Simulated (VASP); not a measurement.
All values below come from optB86b-vdW, VASP's PBE PAW potentials (set 64) (plane waves; VASP).

VASP ran on this input.

INCAR:
```
AGGAC = 0.0
IBRION = 2   # conjugate gradients
GGA = MK
LASPH = .TRUE.
LCHARG = .FALSE.
PARAM2 = 1.0
PREC = Accurate
LWAVE = .FALSE.
ALGO = Normal
SYSTEM = EuS
ENCUT = 520
EDIFFG = -0.01   # ionic stop
ISIF = 3
ISMEAR = 0   # Gaussian
LMAXMIX = 6   # l cut-off of mixed one-centre charges
NELM = 100
NSW = 60   # most ionic steps
LUSE_VDW = .TRUE.
EDIFF = 1E-6
LREAL = .FALSE.
SIGMA = 0.05
PARAM1 = 0.1234
```

KPOINTS:
```
Automatic mesh
0
Gamma
7 7 7
0 0 0
```

File POSCAR:
```
EuS
1.0
  0.0000000000   2.9110576484   2.9110576484
  2.9110576484   0.0000000000   2.9110576484
  2.9110576484   2.9110576484   0.0000000000
Eu S
1 1
direct
  0.0000000000   0.0000000000   0.0000000000
  0.5000000000   0.5000000000   0.5000000000
```

POTCAR, in this order: Eu_2 S (PBE.64 set). Program: vasp_std.

The run wrote:

File OSZICAR:
```
       N       E                     dE             d eps       ncg     rms          rms(c)
DAV:   1     0.820149120370E+02    0.82015E+02   -0.59439E+03   448   0.113E+03
DAV:   2    -0.735231233680E+00   -0.82750E+02   -0.78167E+02   677   0.307E+02
DAV:   3    -0.716923001841E+01   -0.64340E+01   -0.63616E+01   700   0.664E+01
DAV:   4    -0.727557419215E+01   -0.10634E+00   -0.10611E+00   736   0.750E+00
DAV:   5    -0.727647632467E+01   -0.90213E-03   -0.90117E-03   649   0.695E-01    0.145E+01
DAV:   6    -0.698569317521E+01    0.29078E+00   -0.89768E-01   696   0.565E+00    0.101E+01
DAV:   7    -0.700016634324E+01   -0.14473E-01   -0.18053E-01   760   0.288E+00    0.316E+00
DAV:   8    -0.700094972259E+01   -0.78338E-03   -0.26735E-02   693   0.112E+00    0.133E-01
DAV:   9    -0.700120352405E+01   -0.25380E-03   -0.78522E-04   589   0.240E-01    0.107E-01
DAV:  10    -0.700146048110E+01   -0.25696E-03   -0.39282E-04   584   0.150E-01    0.778E-02
DAV:  11    -0.700145353166E+01    0.69494E-05   -0.76112E-05   712   0.589E-02    0.207E-02
DAV:  12    -0.700145471364E+01   -0.11820E-05   -0.31797E-06   533   0.152E-02    0.133E-02
DAV:  13    -0.700145468089E+01    0.32751E-07   -0.50221E-07   413   0.775E-03
   1 F= -.70014547E+01 E0= -.70014547E+01  d E =-.700145E+01
```

OUTCAR:
```
------------------------ aborting loop because EDIFF is reached ----------------------------------------
  FORCE on cell =-STRESS in cart. coord.  units (eV):
  Direction    XX          YY          ZZ          XY          YZ          ZX
  --------------------------------------------------------------------------------------
  Total        0.0010998      0.0010998      0.0010998      0.0000000      0.0000000      0.0000000
  in kB        0.0357146      0.0357146      0.0357146      0.0000000      0.0000000      0.0000000
  external PRESSURE =       0.0357146 kB  Pullay stress =       0.0000000 kB
  volume of cell :       49.34
      direct lattice vectors                 reciprocal lattice vectors
     0.000000000  2.911057648  2.911057648    -0.171758880  0.171758880  0.171758880
     2.911057648  0.000000000  2.911057648     0.171758880 -0.171758880  0.171758880
     2.911057648  2.911057648  0.000000000     0.171758880  0.171758880 -0.171758880
  FREE ENERGIE OF THE ION-ELECTRON SYSTEM (eV)
  ---------------------------------------------------
  free  energy   TOTEN  =        -7.0014546809 eV

  energy  without entropy=       -7.0014546809  energy(sigma->0) =       -7.00145468

 reached required accuracy - stopping structural energy minimisation
```
(Selected blocks of OUTCAR.)

The 4f electrons are frozen in the core of the lanthanide potential, so 4f levels, which can set the real gap, and their magnetism are missing.

The compound is EuS in the rock salt structure. It was relaxed first, which changed the volume by -7 %. The start is the result of an earlier pass.
